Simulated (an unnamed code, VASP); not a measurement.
**Cross-check of SiSnH2 between VASP and the unnamed code**

Wanted: the spread between two codes on one cell, functional and k mesh. The cell is taken from a series of runs on this material, whose earlier steps may have relaxed, scaled, displaced or heated it; both programs get it as it stands.

Program: the unnamed code. Level of theory: plane waves, with VASP 6.6.1 beside it; PBE0. Results are calculated unless marked as measured.

## Step 1: Set-up

The cell holds 4 atoms: 1 Si, 1 Sn and 2 H. Cell: a = 4.310 Å, b = 4.310 Å, c = 31.200 Å, α = 90.0°, β = 90.0°, γ = 120.0°. Vacuum lies along c.

Structure file:

```cif
data_structure
_symmetry_space_group_name_H-M 'P 1'
_symmetry_Int_Tables_number 1
_cell_length_a 4.3101
_cell_length_b 4.3101
_cell_length_c 31.2000
_cell_angle_alpha 90.000
_cell_angle_beta 90.000
_cell_angle_gamma 120.000
_cell_volume 501.95
loop_
_atom_site_label
_atom_site_type_symbol
_atom_site_fract_x
_atom_site_fract_y
_atom_site_fract_z
_atom_site_occupancy
Si1 Si 0.33333 0.66667 0.51607 1
Sn2 Sn 0.66667 0.33333 0.49132 1
H3 H 0.33333 0.66667 0.56422 1
H4 H 0.66667 0.33333 0.43578 1
```

## Step 2: VASP: single point, PBE0

With cell and atoms fixed, the geometry can't cause a difference; cores, projectors, grids and the points listed under the comparison can.

Lines of VASP's logs that name or quote its potential files are left out.

The run reads the wave functions of an earlier VASP run, which isn't shown here.

File INCAR:

```
SYSTEM = SiSnH2
PREC = Accurate
ENCUT = 400
EDIFF = 1E-06
NELM = 100
ISMEAR = 0
SIGMA = 0.01
LREAL = .FALSE.
ALGO = Normal
LHFCALC = .TRUE.
AEXX = 0.25
GGA = PE
LASPH = .TRUE.
NBANDS = 16
PRECFOCK = Fast
LORBIT = 11
LWAVE = .FALSE.
LCHARG = .FALSE.
NCORE = 4
ISIF = 2
LDIPOL = .TRUE.
IDIPOL = 3
DIPOL = 0.5 0.5 0.502
LVHAR = .TRUE.
```

File POSCAR:

```
SiSnH2
1.0
    4.3100881265      0.0000000000      0.0000000000
   -2.1550440633      3.7326458101      0.0000000000
    0.0000000000      0.0000000000     31.2000000000
Si Sn H
1 1 2
Direct
    0.3333333333      0.6666666667      0.5160685987
    0.6666666667      0.3333333333      0.4913230275
    0.3333333333      0.6666666667      0.5642213614
    0.6666666667      0.3333333333      0.4357786386
```

File KPOINTS:

```
Automatic mesh
0
Gamma
3 3 1
0 0 0
```

PAW data sets: Si, Sn_d and H (PBE family, release 64).

Launch:

```console
> mpirun -np 4 vasp_std
```

Numbers of over 12 decimals in the logs are rounded to 6 here.

Output:

```text
[banner, memory and clock lines left out]
running    4 mpi-ranks, on    1 nodes
 distrk:  each k-point on    4 cores,    1 groups
 distr:  one band on    4 cores,    1 groups

 POSCAR found type information on POSCAR SiSnH
 POSCAR found :  3 types and       4 ions
 LDA part: xc-table for (Slater+PW92), standard interpolation
 found WAVECAR, reading the header
 POSCAR, INCAR and KPOINTS ok, starting setup
 FFT: planning ... GRIDC
 FFT: planning ... GRID_SOFT
 FFT: planning ... GRID
 reading WAVECAR
 the WAVECAR file was read successfully
 initial charge from wavefunction
 entering main loop
       N       E                     dE             d eps       ncg     rms          rms(c)
DAV:   1    -0.190321858298E+02   -0.19032E+02   -0.48005E-01   136   0.654E+00    0.223E+00
DAV:   2    -0.190410125177E+02   -0.88267E-02   -0.40736E-02   144   0.124E+00    0.176E+00
DAV:   3    -0.190410367067E+02   -0.24189E-04   -0.15543E-03   152   0.289E-01    0.109E+00
DAV:   4    -0.190409205639E+02    0.11614E-03   -0.18848E-04   136   0.108E-01    0.636E-01
DAV:   5    -0.190408891129E+02    0.31451E-04   -0.89488E-05   128   0.559E-02    0.365E-01
DAV:   6    -0.190408834906E+02    0.56223E-05   -0.23483E-05   136   0.291E-02    0.212E-01
DAV:   7    -0.190408821870E+02    0.13037E-05   -0.46674E-06   128   0.134E-02    0.123E-01
DAV:   8    -0.190408818477E+02    0.33928E-06   -0.98687E-07    96   0.735E-03
   1 F= -.19040882E+02 E0= -.19040882E+02  d E =-.156014E-23
```

From OUTCAR (step 2):

```text
ion  position               nearest neighbor table
   1  0.333  0.667  0.516-   3 1.50   2 2.61   2 2.61   2 2.61
   2  0.667  0.333  0.491-   4 1.73   1 2.61   1 2.61   1 2.61
   3  0.333  0.667  0.564-   1 1.50
   4  0.667  0.333  0.436-   2 1.73

  LATTYP: Found a hexagonal cell.
 ALAT       =     4.3100881265
 C/A-ratio  =     7.2388311061

 Subroutine GETGRP returns: Found  6 space group operations
 (whereof  6 operations were pure point group operations)

The static configuration has the point symmetry C_3v.

 Found      3 irreducible k-points:

   k-points           NKPTS =      3   k-points in BZ     NKDIM =      9   number of bands    NBANDS=     16

   dimension x,y,z NGX =    28 NGY =   28 NGZ =  210
   dimension x,y,z NGXF=    56 NGYF=   56 NGZF=  420

   ENCUT  =  400.0 eV  29.40 Ry    5.42 a.u.   7.03  7.03 50.88*2*pi/ulx,y,z

   NELECT =      20.0000    total number of electrons

 k-points in reciprocal lattice and weights: Automatic mesh
   0.00000000  0.00000000  0.00000000       0.111
   0.33333333  0.00000000  0.00000000       0.667
   0.33333333  0.33333333  0.00000000       0.222

  exchange ACFDT corr.  =         0.00000000  see jH, gK, PRB 81, 115126

 dipolmoment           0.000000      0.000000     -0.025022 electrons x Angstroem

 average (electrostatic) potential at core
       1 -88.5073       2-103.5708       3 -35.5283       4 -35.4027

 E-fermi :  -4.5946

 k-point     1 :       0.0000    0.0000    0.0000
  band No.  band energies     occupation
    ...
      6     -15.4267      2.00000
      7     -10.8088      2.00000
      8      -7.2464      2.00000
      9      -4.6640      2.00000
     10      -4.6640      2.00000
     11      -1.8582      0.00000
     12       0.5801      0.00000
     13       0.6289      0.00000
     14       0.6289      0.00000
     15       0.9626      0.00000
    ...

 k-point     2 :       0.3333    0.0000    0.0000
  band No.  band energies     occupation
    ...
      6     -14.3689      2.00000
      7     -11.2766      2.00000
      8      -8.0251      2.00000
      9      -7.3425      2.00000
     10      -5.8168      2.00000
     11      -1.1128      0.00000
     12       0.8953      0.00000
     13       1.2439      0.00000
     14       2.0571      0.00000
     15       2.3539      0.00000
    ...

 k-point     3 :       0.3333    0.3333    0.0000
  band No.  band energies     occupation
    ...
      6     -13.0127      2.00000
      7     -12.4811      2.00000
      8      -8.0460      2.00000
      9      -7.6585      2.00000
     10      -7.4959      2.00000
     11       0.9093      0.00000
     12       1.1735      0.00000
     13       1.4131      0.00000
     14       2.7240      0.00000
     15       3.3846      0.00000
    ...

  Total       -0.5055318     -0.5055318     -0.9447229      0.0000000      0.0000000      0.0000000
  in kB       -1.6136209     -1.6136209     -3.0154873      0.0000000      0.0000000      0.0000000
  external PRESSURE =      -2.0809097 kB  Pullay stress =       0.0000000 kB

  energy-cutoff  :      400.00
  volume of cell :      501.95
      direct lattice vectors                 reciprocal lattice vectors
     4.310088127  0.000000000  0.000000000     0.232013818  0.133953240  0.000000000
    -2.155044063  3.732645810  0.000000000     0.000000000  0.267906480  0.000000000
     0.000000000  0.000000000 31.200000000     0.000000000  0.000000000  0.032051282

 POSITION                                       TOTAL-FORCE (eV/Angst)
 -----------------------------------------------------------------------------------
     -0.00000      2.48843     16.10134         0.000000      0.000000      0.063684
      2.15504      1.24422     15.32928        -0.000000     -0.000000     -0.075104
     -0.00000      2.48843     17.60371        -0.000000     -0.000000     -0.202213
      2.15504      1.24422     13.59629         0.000000      0.000000      0.213633
 -----------------------------------------------------------------------------------
    total drift:                               -0.000002      0.000001      0.001420

  FREE ENERGIE OF THE ION-ELECTRON SYSTEM (eV)
  ---------------------------------------------------
  free  energy   TOTEN  =       -19.0408818477 eV

  energy  without entropy=      -19.0408818477  energy(sigma->0) =      -19.04088185

 vacuum level on the upper side and lower side of the slab         1.025         1.306

 total charge
# of ion       s       p       d       tot
------------------------------------------
    1        0.741   0.955   0.000   1.696
    2        1.091   1.414  10.009  12.514
    3        0.560   0.013   0.000   0.573
    4        0.517   0.009   0.000   0.526
--------------------------------------------------
tot          2.909   2.391  10.009  15.309
```

The k-mesh is coarse for unscreened exact exchange, which converges slowly with it.

## Step 3: unnamed code: single point, PBE0

The unnamed code runs on its PAW soft_1 files.

The same cell, functional and mesh now go to the unnamed code, which takes its cutoff from its data sets.

File input.yaml:

```yaml
crystal:
  lattice:
    - [4.3100881265, 0.0, 0.0]
    - [-2.1550440633, 3.7326458101, 0.0]
    - [0.0, 0.0, 31.2]
  atoms:
    - { symbol: Si, position: [0.3333333333, 0.6666666667, 0.5160685987] }
    - { symbol: Sn, position: [0.6666666667, 0.3333333333, 0.4913230275] }
    - { symbol: H, position: [0.3333333333, 0.6666666667, 0.5642213614] }
    - { symbol: H, position: [0.6666666667, 0.3333333333, 0.4357786386] }
  periodic: [true, true, false]
kpoints:
  mp_grid: { grid: [3, 3, 1] }
  band_path:
    path: [[0.0, 0.0, 0.0], [0.5, 0.0, 0.0], [0.3333333333, 0.3333333333, 0.0]]
    npoints: 1
hamiltonian:
  xc: pbe0
  pseudopotentials: { kind: paw, paw: { folder: soft_1 } }
scf:
  occupations: { method: fixed }
  n_extra_bands: 5
output:
  eigenvalues: true
```

Launch:

```console
> dft run input.yaml --threads 4 --pin off --max-ram 17510MiB --backend cpu --events-out ev --progress --plain --runs-dir out
```

Output:

```text
scf.n_extra_bands = 5 over 10 filled bands (N_el = 20.0): the run solves 15 bands
Engine: dft, aarch64-unknown-linux-gnu
Pseudopotentials: kind: paw
Pseudopotential: Si, paw, valence charge 4, recommended cutoff 420 eV (normal), soft_1/Si.paw
Pseudopotential: Sn, paw, valence charge 14, recommended cutoff 420 eV (normal), soft_1/Sn.paw
Pseudopotential: H, paw, valence charge 1, recommended cutoff 420 eV (normal), soft_1/H.paw
Functional definition: PBE0
  parameter a = 0.25
  parameter kappa = 0.804
  parameter beta = 0.066725
  exchange = (1 - a)*pbe_x(kappa = kappa, mu = beta*pi^2/3) + a*exact_x
  correlation = pbe_c(beta = beta)
davidson cushion auto → on  (no smearing: the cushion is to keep the highest requested band from converging to the state above it; pin scf.eigensolver.cushion to override)
Crystal: 4 atoms, lattice volume = 501.947 Å³
Basis set: ecut = 420 eV, 9783 PW (Γ)
Bands: 15, of which v1, the nominal top of the filled ones, is band 10 counted from 1 (9 counted from 0)
Symmetry: 6 space group operations
Space group: P3m1 (ITA 156), of the structure as read, at distance tolerance 7.9e-5 Å
k-points: 3 of 9 (time reversal used)
Non-local potential: Si, projectors of the file, l = 0: 2, l = 1: 2, l = 2: 1
Non-local potential: Sn, projectors of the file, l = 0: 2, l = 1: 2, l = 2: 2, l = 3: 1
Non-local potential: H, projectors of the file, l = 0: 2, l = 1: 1
PAW form: soft (Blöchl's): semilocal exchange-correlation on the pseudo side does not see the compensation charge
PAW frozen core: Si, regenerated for the run's functional, and the local potential with it (the file was generated under x = pbe(κ = 0.804, μ = 0.219515), c = pbe(β = 0.066725))
PAW frozen core: Sn, regenerated for the run's functional, and the local potential with it (the file was generated under x = pbe(κ = 0.804, μ = 0.219515), c = pbe(β = 0.066725))
PAW one-centre angular grid: Si, 110 points (default); XC on 64 Gauss nodes
PAW one-centre angular grid: Sn, 590 points (default); XC on 64 Gauss nodes
PAW one-centre angular grid: H, 110 points (default); XC on 64 Gauss nodes
Initial density: superposition of atomic densities (neutral atoms: chi_scale 0, normalization atom)
Initial wavefunctions: pseudopotential atomic-orbital guess
Functional: x = pbe(κ = 0.804, μ = 0.219515), c = pbe(β = 0.066725), warm-up for x = 0.75 pbe(κ = 0.804, μ = 0.219515) + 0.25 exact, c = pbe(β = 0.066725)
iter 1 solved again at ethr=1.19e-2 eV; its pass at ethr=1.00e-1 eV (dr2=2.38e0 eV) is discarded
SCF iter   1: F=—  HF=-6691.590994 eV  |F-HF|=—  |Δ(HF+E_count)|=         —  Δρ=2.16e-2  dr2=2.40e0  ethr=1.19e-2  ⟨swp⟩=3.7  Hψ=265  notcnv=0
preconditioner: auto → none  [insulator: Δε(μ)=1.446 eV  Ē_g=9.089 eV  n_scr=14 (ndim 8)  ℏωp=5.2 eV  f_vac=0.778]
SCF iter   2: F=—  HF=-6690.924267 eV  |F-HF|=—  |Δ(HF+E_count)|=   6.67e-1  Δρ=7.80e-3  dr2=3.72e-1  ethr=1.19e-2  ⟨swp⟩=3.3  Hψ=114  notcnv=0  defer=1
SCF iter   3: F=—  HF=-6690.963014 eV  |F-HF|=—  |Δ(HF+E_count)|=   3.87e-2  Δρ=4.13e-3  dr2=6.21e-1  ethr=1.86e-3  ⟨swp⟩=7.3  Hψ=153  notcnv=0  defer=1
iter 4 solved again at ethr=1.06e-4 eV; its pass at ethr=1.86e-3 eV (dr2=2.12e-2 eV) is discarded
SCF iter   4: F=—  HF=-6690.848977 eV  |F-HF|=—  |Δ(HF+E_count)|=   1.14e-1  Δρ=1.32e-3  dr2=2.23e-2  ethr=1.06e-4  ⟨swp⟩=5.3  Hψ=252  notcnv=0
SCF iter   5: F=—  HF=-6690.845969 eV  |F-HF|=—  |Δ(HF+E_count)|=   3.01e-3  Δρ=5.14e-4  dr2=8.77e-4  ethr=1.06e-4  ⟨swp⟩=3.3  Hψ=117  notcnv=0
SCF iter   6: F=-6690.846259 eV  HF=-6690.846243 eV  |F-HF|=1.60e-5  |Δ(HF+E_count)|=   2.74e-4  Δρ=1.77e-4  dr2=8.10e-5  ethr=4.39e-6  ⟨swp⟩=5.3  Hψ=164  notcnv=0
SCF 1 stopped early in 6 iterations: F = -6690.846259 eV  dr2 = 8.10e-5
  greatest PAW one-centre occupation: 0.990 electrons in one spin orbital (limit 2), on the Sn atom at site 1 (counted from 0), in its partial waves of l = 2
Initial density: handed on by an earlier stage of this run
Initial wavefunctions: those handed on with the density
Functional: x = 0.75 pbe(κ = 0.804, μ = 0.219515) + 0.25 exact, c = pbe(β = 0.066725)
Exchange kernel: α = 0.2500, full range, Wigner–Seitz truncation, v(0) = 8531.8368 eV·Å³, q-mesh 3×3×1, nearest image of the exchange supercell L = 12.93 Å, pair-density grid 20×20×128, without the augmentation charges, whose exchange is taken in its separable form by FFT convolution over the k-point mesh (sized by the pseudopotential files, 25×25×216 at the most)
Frozen-core exchange: fock
SCF iter   1: F=—  HF=-6695.014620 eV  |F-HF|=—  |Δ(HF+E_count)|=         —  Δρ=1.37e-3  dr2=6.08e-3  ethr=4.05e-6  ⟨swp⟩=16.7  Hψ=319  notcnv=1
preconditioner: auto → none  [insulator: Δε(μ)=2.704 eV  Ē_g=10.534 eV  n_scr=14 (ndim 8)  ℏωp=5.2 eV  f_vac=0.804]
SCF iter   2: F=—  HF=-6695.012748 eV  |F-HF|=—  |Δ(HF+E_count)|=   1.87e-3  Δρ=5.10e-4  dr2=1.44e-3  ethr=4.05e-6  ⟨swp⟩=4.0  Hψ=165  notcnv=0
SCF iter   3: F=—  HF=-6695.019375 eV  |F-HF|=—  |Δ(HF+E_count)|=   6.63e-3  Δρ=2.34e-4  dr2=1.94e-4  ethr=3.33e-6  ⟨swp⟩=5.0  Hψ=178  notcnv=0  defer=1
SCF iter   4: F=—  HF=-6695.019324 eV  |F-HF|=—  |Δ(HF+E_count)|=   5.09e-5  Δρ=2.42e-5  dr2=2.39e-5  ethr=8.44e-7  ⟨swp⟩=3.0  Hψ=106  notcnv=0  defer=1
SCF iter   5: F=-6695.019490 eV  HF=-6695.019491 eV  |F-HF|=1.71e-6  |Δ(HF+E_count)|=   1.68e-4  Δρ=3.22e-5  dr2=4.38e-6  ethr=1.76e-8  ⟨swp⟩=7.0  Hψ=217  notcnv=0  defer=4
SCF 2 stopped early in 5 iterations: F = -6695.019490 eV  dr2 = 4.38e-6
  greatest PAW one-centre occupation: 0.991 electrons in one spin orbital (limit 2), on the Sn atom at site 1 (counted from 0), in its partial waves of l = 2
hybrid outer 1: dexx = +8.189e-3 eV, tail = 2.98e-5 eV
Exchange kernel: α = 0.2500, full range, Wigner–Seitz truncation, v(0) = 8531.8368 eV·Å³, q-mesh 3×3×1, nearest image of the exchange supercell L = 12.93 Å, pair-density grid 20×20×128, without the augmentation charges, whose exchange is taken in its separable form by FFT convolution over the k-point mesh (sized by the pseudopotential files, 25×25×216 at the most)
Frozen-core exchange: fock
SCF iter   1: F=—  HF=-6695.019433 eV  |F-HF|=—  |Δ(HF+E_count)|=         —  Δρ=1.27e-5  dr2=8.91e-7  ethr=7.46e-7  ⟨swp⟩=4.0  Hψ=114  notcnv=0
preconditioner: auto → none  [insulator: Δε(μ)=2.746 eV  Ē_g=10.550 eV  n_scr=14 (ndim 8)  ℏωp=5.2 eV  f_vac=0.805]
SCF iter   2: F=—  HF=-6695.019434 eV  |F-HF|=—  |Δ(HF+E_count)|=   8.35e-7  Δρ=7.21e-6  dr2=3.41e-7  ethr=4.07e-9  ⟨swp⟩=6.0  Hψ=186  notcnv=0  defer=2
iter 3 solved again at ethr=1.44e-10 eV; its pass at ethr=1.57e-9 eV (dr2=2.87e-8 eV) is discarded
SCF iter   3: F=-6695.019434 eV  HF=-6695.019434 eV  |F-HF|=3.87e-9  |Δ(HF+E_count)|=   8.81e-8  Δρ=2.83e-6  dr2=3.35e-8  ethr=1.44e-10  ⟨swp⟩=4.3  Hψ=243  notcnv=0  defer=4
SCF 3 converged in 3 iterations: F = -6695.019434 eV  dr2 = 3.35e-8
hybrid outer 2: dexx = +6.675e-7 eV, tail = 8.92e-8 eV, Δε = 2.72e-3 eV (about 2.33e-4 eV left of the loop's levels)
the search or the solves at the SCF's close seem to have found levels that the self-consistency loop had missed (the run counts 1). By its estimate they hold under 1e-12 electrons; where the run keeps them, the occupations were computed again with them
NSCF: frozen V_eff on 3 k-points
hybrid SCF converged: 2 outer / 8 inner (+6 warm-up), last move |dexx| = 6.67e-7 eV, tail = 8.92e-8 eV
Stability not checked: this state was not tested for a lower state beside it, because the functional holds exact exchange (a hybrid, or Hartree-Fock), whose exchange loop this test does not read (fock_operator; see scf.lower_state_search)
Free energy (F): -6695.019434 eV
Frozen-core exchange: fock
Harris-Foulkes:  -6695.019434 eV  (|F-HF|=3.87e-9)
Internal energy: -6695.019434 eV  (E = F + TS)
E sigma→0 (E₀):  -6695.019434 eV
Fermi energy:    -5.791260 eV
--- Per-component energies (eV) ---
  E_band       = -389.410916
  E_kinetic    = 233.848428
  E_local      = -16756.405015  (includes V_loc(G=0)·N_el)
  E_nonlocal   = 165.962232
  E_hartree    = 8242.963475
  E_xc         = -152.653381
  E_vxc        = -114.926699  (∫ρ·V_xc dr)
  E_exx        = -53.677135  (= α·E_x^exact, valence–valence)
  E_paw        = -4879.877651  (= ΣΔE_a)
  E_vpaw       = -296.461600  (= ΣTr[D̂ρ^β])
  E_aug_tail   = -0.001510  (compensation charges beyond the density's cutoff)
  E_ewald      = 6504.605398
  E_core_change = 0.215724  (= ΣΔE_core)
  E_smearing   = -0.000000  (= −TS)
  E_closure    = -0.000000  (closes the sum)
  Σ components = -6695.019434   (vs F -6695.019434, Δ=0.00e0)
--- Band table (eV) ---
  k-point 0: bands = [... 6 lower, -11.9746, -8.4140, -5.7913, -5.7913, -3.0448, -0.5796, -0.5555, -0.5555, ... 1 higher]
  k-point 1: bands = [... 6 lower, -12.4394, -9.1823, -8.5070, -6.9537, -2.2963, -0.2683, 0.0818, 0.8947, ... 1 higher]
  k-point 2: bands = [... 6 lower, -13.6472, -9.2084, -8.8020, -8.6606, -0.2579, 0.0104, 0.2493, 1.5496, ... 1 higher]
  the weakly bound empty levels are not read free of the cell's end (exact_exchange)
```

Wall time 34 s (4 threads of Arm Neoverse N1, shared host); peak memory 1 GiB.

In the SCF lines HF is the Harris–Foulkes energy and dr2 the Hartree energy of the density residual, in eV; the loop may stop once dr2 is under the threshold and the program's other checks hold. Hψ counts applications of the Hamiltonian.

## Step 4: Comparison

Known differences besides the potentials themselves: exact exchange at q = 0 is treated differently, which shows on coarse meshes; VASP keeps PBE cores, the unnamed code makes them for the functional; fixed occupations in the unnamed code, narrow Gaussian smearing in VASP; the unnamed code cuts the interaction across the vacuum, VASP repeats the sheet with a dipole correction (LDIPOL); the cutoff is 420 eV in the unnamed code and 400 eV in VASP; VASP takes a coarser grid for exact exchange (PRECFOCK = Fast). Total energies have different zeros and are not compared.

Compared:

```
              quantity  unnamed  VASP  difference
gap on the k mesh (eV)   2.746  2.806      -0.059
```

A gap on the mesh is an upper bound, since the band edges may lie between its points. Where the cell holds vacuum, a pressure given here is an average over it and none of the material.

## Step 5: Outcome

| Quantity | Value |
| --- | --- |
| difference in gap on the k mesh (single point, PBE0) | -0.059 eV |

The difference in gap on the k mesh is -0.059 eV (single point, PBE0), within the 0.08 eV picked in this series as the mark of a large difference. How closely two codes agree says nothing of how well the functional describes the real material.

[Lines on the potential files, build, host, timing and source positions are cut from VASP's logs without a mark.]

[Logs are printed without paths, hosts, clocks, repeated set-up lines and the standing remarks that a program may print on its own settings, such as how far it seeks lower states.]

[Hosts, paths, dates, database ids (printed as entryN), source tags and the programs' standing remarks are cut or masked in the printed files.]

[VASP runs that did not converge can be left out without a line of their own.]
